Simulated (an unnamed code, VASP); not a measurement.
# MgCO2 in VASP and in the unnamed code

The input INCAR:

```
PREC = Accurate
ENCUT = 520
EDIFF = 1E-6
ISMEAR = 0
SIGMA = 0.05
LREAL = F
LASPH = T
NELM = 100
ALGO = Normal
ISIF = 2
LWAVE = F
LCHARG = T
LDIPOL = T
IDIPOL = 3
DIPOL = 0.5 0.5 0.305
GGA = PE
IVDW = 12
LELF = T
LVHAR = T
LVACPOTAV = T
NBANDS = 17
```

Contents of KPOINTS:

```
regular mesh
0
Gamma
  9 9 1
```

File POSCAR:

```
MgCO2
1.0
    3.2945171172      0.0000000000      0.0000000000
   -1.6472585586      2.8531355167      0.0000000000
    0.0000000000      0.0000000000     19.1500000000
Mg O C
1 2 1
Direct
    0.3333333333      0.6666666667      0.2088772846
    0.6666666667      0.3333333333      0.2088772846
    0.3333333333      0.8333333333      0.3707571802
    0.3333333333      0.8333333333      0.4308093995
```

Input for the unnamed code:

```yaml
crystal:
  lattice:
    - [3.2945171172, 0.0, 0.0]
    - [-1.6472585586, 2.8531355167, 0.0]
    - [0.0, 0.0, 19.15]
  atoms:
    - { symbol: Mg, position: [0.3333333333, 0.6666666667, 0.2088772846] }
    - { symbol: O, position: [0.6666666667, 0.3333333333, 0.2088772846] }
    - { symbol: O, position: [0.3333333333, 0.8333333333, 0.3707571802] }
    - { symbol: C, position: [0.3333333333, 0.8333333333, 0.4308093995] }
basis:
  ecutwfc: 420
kpoints:
  mp_grid: { grid: [9, 9, 1] }
hamiltonian:
  xc: pbe
  pseudopotentials: { kind: paw, paw: { folder: soft_1 } }
  dispersion: d3bj
scf:
  occupations: { method: gaussian, width: 0.05 }
output:
  forces: true
  eigenvalues: true
efield:
  axis: 3
  dipole_correction: true
  ramp_width: 0.04
```

Alike in both runs: task single point; functional PBE; dispersion D3(BJ); k mesh 9 × 9 × 1; occupations gaussian, width 0.05 eV; no spin polarisation.

|  | VASP | unnamed code |
| --- | --- | --- |
| version | VASP 6.6.1 | unnamed code |
| potentials or method | VASP PAW PBE potentials, release 64 (Mg, O, C) | scalar-relativistic, plane waves, PAW |
| plane-wave cutoff (eV) | 520 | 420 |
| valence electrons in the cell | 18 | 26 |

The unnamed code gave:

* gap on the k mesh at the Fermi level (eV): 1.77
* least direct gap on the mesh (eV): 1.85
* rms of the force components (eV/Å): 0.618

Which values does VASP return?

gap on the k mesh at the Fermi level (eV): 1.72; least direct gap on the mesh (eV): 1.80; rms of the force components (eV/Å): 0.286.

Atom by atom the forces differ by 0.332 eV/Å (rms over components). One of these differences is far larger than is usual between the two programs; its cause wasn't traced. The two sets of potentials don't hold the same shells in valence.

Caveats: the standard files for N, O and F lose accuracy on very short bonds.

Run times:

- unnamed code: 15 s of wall time on 1 thread of an Intel Xeon Platinum 8259CL (Skylake/Cascade Lake), started by `dft run input.yaml --threads 1 --pin off --max-ram 3072MiB --backend cpu --events-out ev --progress --plain --runs-dir out`.

Each time is that of a single run on a shared host, so it is rough. A run may also have computed things that aren't shown. The unnamed code was a development build. These times show the scale of the cost.
